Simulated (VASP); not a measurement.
# GeCH₆, free-energy profile by steered MD: which settings are enough?

GeCH₆, molecule in box, 8 atoms in the cell. PBE, steered MD on a machine-learned force field; PAW potentials C, Ge, H (PBE set). VASP 6.6.1.

Wanted: free-energy barrier within 0.015 eV.

Temperature (K): 300; Force field (from an earlier run): trained on the fly.

Free-energy barrier: along torsion H3-C1-Ge2-H6.

The series start from Time per pull (ps): 10; Pulls each way: 1; Relative spring stiffness: 4. Each series keeps the choices made before it, and each single choice may use up half of a tolerance. Times cover all steps of a run.

## Time per pull (ps)

| Time per pull (ps) | Free-energy barrier (eV) |
|---|---|
| 1 | 0.047 |
| 3 | 0.056 |
| 10 | 0.054 |
| 30 | 0.040 |
| 100 (reference) | 0.037 |

Chosen: 30, the loosest value from which every tighter one stays within half of the tolerance.

## Pulls each way

| Pulls each way | Free-energy barrier (eV) | Time (s) |
|---|---|---|
| 1 | 0.040 | 58 |
| 3 | 0.038 | 180 |
| 6 (reference) | 0.037 | 343 |

Chosen: 1.

## Relative spring stiffness

| Relative spring stiffness | Free-energy barrier (eV) | Time (s) |
|---|---|---|
| 1 | 0.030 | 53 |
| 4 | 0.040 | 58 |
| 16 | 0.041 | 51 |
| 64 (reference) | 0.047 | 53 |

Chosen: 4.

## All choices together

| Input | Free-energy barrier (eV) | Time (s) |
|---|---|---|
| one pull, one way only (naive) | 0.031 | 12 |
| chosen settings | 0.040 | 58 |
| reference settings throughout | 0.042 | 1148 |

The tolerance is met.

## The input

INCAR.step1:
```
SYSTEM = GeH6C
  PREC = Normal
  ENCUT = 400
  ISYM = 0
  ISMEAR = 0
  SIGMA = 0.05
  LWAVE = .FALSE.
  LCHARG = .FALSE.
  ML_LMLFF = .TRUE.
  ML_MODE = run
  NWRITE = 0
  IBRION = 0
  ISIF = 2
  TEBEG = 300
  POTIM = 0.7
  RANDOM_SEED = 386881 0 0
  MDALGO = 1
  ANDERSEN_PROB = 0.014
  LBLUEOUT = .FALSE.
  SPRING_K = 1.1
  NSW = 1400
  ML_OUTBLOCK = 100
  SPRING_R0 = -1.20368
  SPRING_V0 = 0.0
```

INCAR.step2, as INCAR.step1 but for:
```
- RANDOM_SEED = 386881 0 0
- NSW = 1400
- ML_OUTBLOCK = 100
- SPRING_V0 = 0.0
+ RANDOM_SEED = 128938 0 0
+ NSW = 42860
+ ML_OUTBLOCK = 10
+ SPRING_V0 = 8.02798e-05
```

INCAR.step3, as INCAR.step2 but for:
```
- RANDOM_SEED = 128938 0 0
- NSW = 42860
- ML_OUTBLOCK = 10
- SPRING_R0 = -1.20368
- SPRING_V0 = 8.02798e-05
+ RANDOM_SEED = 827552 0 0
+ NSW = 1400
+ ML_OUTBLOCK = 100
+ SPRING_R0 = 1.20487
+ SPRING_V0 = 0.0
```

INCAR.step4, as INCAR.step3 but for:
```
- RANDOM_SEED = 827552 0 0
- NSW = 1400
- ML_OUTBLOCK = 100
- SPRING_V0 = 0.0
+ RANDOM_SEED = 520886 0 0
+ NSW = 42860
+ ML_OUTBLOCK = 10
+ SPRING_V0 = -8.02798e-05
```

KPOINTS:
```
k-points
0
Gamma
  1 1 1
```

ICONST:
```
T 3 1 2 6 8
T 3 1 2 6 7
```

POSCAR.step1:
```
GeH6C
   1.00000000000000
     9.5000000000000000    0.0000000000000000    0.0000000000000000
     0.0000000000000000    8.5000000000000000    0.0000000000000000
     0.0000000000000000    0.0000000000000000    9.5000000000000000
  C               Ge              H
     1     1     6
Direct
  0.5269085302    0.6548223248    0.4418678168
  0.4968749394    0.4640608930    0.5749639276
  0.4626683604    0.6206572225    0.3489382921
  0.4844788658    0.7540185634    0.4976911020
  0.6371512931    0.6727737286    0.4391778450
  0.3421706017    0.4594465393    0.6302032536
  0.6001597988    0.4419077296    0.7021150178
  0.5196053667    0.3161053549    0.4738154323
```

Commands (each step's output is kept before the next begins):
```
cat potpaw_PBE.64/C/POTCAR potpaw_PBE.64/Ge/POTCAR potpaw_PBE.64/H/POTCAR > POTCAR
cp ../ML_FF ML_FF
# POSCAR: frame 0 of ../XDATCAR.path
cp INCAR.step1 INCAR
cp POSCAR.step1 POSCAR
mpirun -np 4 vasp_gam > vasp.out
cp CONTCAR POSCAR
cp INCAR.step2 INCAR
mpirun -np 4 vasp_gam > vasp.out
cp CONTCAR POSCAR
cp INCAR.step3 INCAR
mpirun -np 4 vasp_gam > vasp.out
cp CONTCAR POSCAR
cp INCAR.step4 INCAR
mpirun -np 4 vasp_gam > vasp.out
```

The naive input happens to agree within the tolerance here, in 12 s.

Limits: a driven pull gives work, which equals the free energy only when it is slow; ML_FF is the force field of an earlier training run on this subject; XDATCAR.path is a slow pass along the coordinate on that force field; the nuclei move classically; forces come from a force field fitted to DFT on this subject alone.

The chosen input took VASP 6.6.1 58 s on 4 cores (Intel Xeon 6975P-C (Granite Rapids)), a shared host.
